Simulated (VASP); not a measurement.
VASP runs on Fe (bcc) share one base input (PBE GGA, plane waves, VASP's PBE PAW potentials (set 64)) and change the settings named in each case.

File POSCAR:
```
Fe
1
   -1.4206770000     1.4008470000     1.4736410000
    1.4206770000    -1.4008470000     1.4736410000
    1.4206770000     1.4008470000    -1.4736410000
Fe
1
Direct
  0.0000000000   0.0000000000   0.0000000000
```

KPOINTS:
```
Regular mesh
0
G
 16 16 16
0 0 0
```

INCAR:
```
SYSTEM  =  Fe
LCHARG  =  .FALSE.
NELM  =  100
ISMEAR  =  1   ! Methfessel-Paxton
PREC  =  Accurate
LASPH  =  .TRUE.   ! aspherical one-centre terms
GGA  =  PE   ! PBE
LWAVE  =  .FALSE.
ISPIN  =  2
ISIF  =  2
LMAXMIX  =  4
EDIFF  =  1E-6   ! SCF stop (eV)
ALGO  =  Normal   ! blocked Davidson
LREAL  =  .FALSE.
ENCUT  =  400   ! plane-wave cut-off (eV)
SIGMA  =  0.1   ! width (eV)
MAGMOM  =  2.5
LORBIT  =  10
```

POTCAR, in this order: Fe (PBE.64 set). Program: vasp_std.

```json
[
 {"change": "base run", "E(σ→0) (eV/atom)": "-8.2283", "pressure (GPa)": "-5.74", "−TS (eV)": "0.0001", "plane waves": "236"},
 {"change": "PREC = Low", "E(σ→0) (eV/atom)": "-8.2288", "pressure (GPa)": "-5.91", "−TS (eV)": "0.0001", "plane waves": "236"},
 {"change": "PREC = Normal", "E(σ→0) (eV/atom)": "-8.2283", "pressure (GPa)": "-5.75", "−TS (eV)": "0.0001", "plane waves": "236"},
 {"change": "PREC = Single", "E(σ→0) (eV/atom)": "-8.2283", "pressure (GPa)": "-5.83", "−TS (eV)": "0.0001", "plane waves": "236"},
 {"change": "ADDGRID = .TRUE.", "E(σ→0) (eV/atom)": "-8.2283", "pressure (GPa)": "-5.73", "−TS (eV)": "0.0001", "plane waves": "236"},
 {"change": "LASPH = .FALSE.", "E(σ→0) (eV/atom)": "[?]", "pressure (GPa)": "[?]", "−TS (eV)": "0.0000", "plane waves": "236"},
 {"change": "LREAL = Auto", "E(σ→0) (eV/atom)": "-8.2286", "pressure (GPa)": "-5.74", "−TS (eV)": "0.0001", "plane waves": "236"}
]
```

Task: Complete the blanks.

Result: 
- LASPH = .FALSE., E(σ→0) (eV/atom): -8.2240
- LASPH = .FALSE., pressure (GPa): -5.49

Left out are runs that ran out of time, are held back, or changed the cell or the kind of run, fixed moments of cells without a moment, rows past the twelfth, gaps on odd meshes, pressures of charged cells and columns that move by less than the noise.

The compound is Fe in the bcc structure. The cell was not relaxed at this level, it is distorted from the ideal structure. The spin order is the one that the start imposed; others were not tried in this run.
